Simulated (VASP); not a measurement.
VASP runs on Y2H2C (space group P1) share one base input (PBEsol GGA, plane waves, VASP's PBE PAW potentials (set 64)) and change the settings named in each case.

### POSCAR
```
Y2H2C
1.0
  3.6659100000   0.0000000000   0.0000000000
 -1.8329550000   3.1747710000   0.0000000000
  0.0000000000   0.0000000000   5.9976400000
Y H C
2 2 1
Direct
  0.6616020000   0.3329720000   0.7798000000
  0.3339380000   0.6638200000   0.2282790000
  0.6663040000   0.3374810000   0.3863150000
  0.3319350000   0.6611920000   0.6060010000
  0.0062210000   0.0045350000  -0.0003940000
```

**KPOINTS**
```
K-points
0
Gamma
 8 8 4
```

**INCAR**
```
ALGO=Normal
EDIFF=1E-6
ENCUT=400
GGA=PS
ISIF=2
ISMEAR=-1
LASPH=.TRUE.
LCHARG=.FALSE.
LMAXMIX=4
LREAL=.FALSE.
LWAVE=.FALSE.
NELM=100
PREC=Accurate
SIGMA=0.1
SYSTEM=Y2H2C
```

POTCAR, in this order: Y_sv H C (PBE.64 set). Program: vasp_std.

```json
[
 {"change": "base run", "E(σ→0) (eV/atom)": "-6.5515", "pressure (GPa)": "-3.42", "largest force (eV/Å)": "0.243", "−TS (eV)": "-0.0215"},
 {"change": "GGA removed, POTCAR Y_sv H C (LDA.64 set)", "E(σ→0) (eV/atom)": "-6.7875", "pressure (GPa)": "-5.66", "largest force (eV/Å)": "0.220", "−TS (eV)": "-0.0223"},
 {"change": "GGA_COMPAT = .FALSE., LNONCOLLINEAR = .TRUE., LSORBIT = .TRUE., MAGMOM = 0.0 0.0 0.0 0.0 0.0 0.0 0.0 0.0 0.0 0.0 0.0 0.0 0.0 0.0 0.0, program vasp_ncl", "E(σ→0) (eV/atom)": "-6.5707", "pressure (GPa)": "-3.42", "largest force (eV/Å)": "0.243", "−TS (eV)": "-0.0215"},
 {"change": "KPOINTS 3×3×2 Γ-centred mesh", "E(σ→0) (eV/atom)": "-6.5587", "pressure (GPa)": "-3.68", "largest force (eV/Å)": "0.292", "−TS (eV)": "-0.0225"}
]
```
 Energies of different potentials or functionals have different zeros.  At 400 eV the pressure can carry a Pulay error.

Left out are runs that ran out of time, are held back, or changed the cell or the kind of run, fixed moments of cells without a moment, rows past the twelfth, gaps on odd meshes, pressures of charged cells and columns that move by less than the noise.

The structure comes from a computed database's Y2H2C entry; how it stands against other phases isn't given here. The cell was not relaxed at this level, its atoms were moved at random.
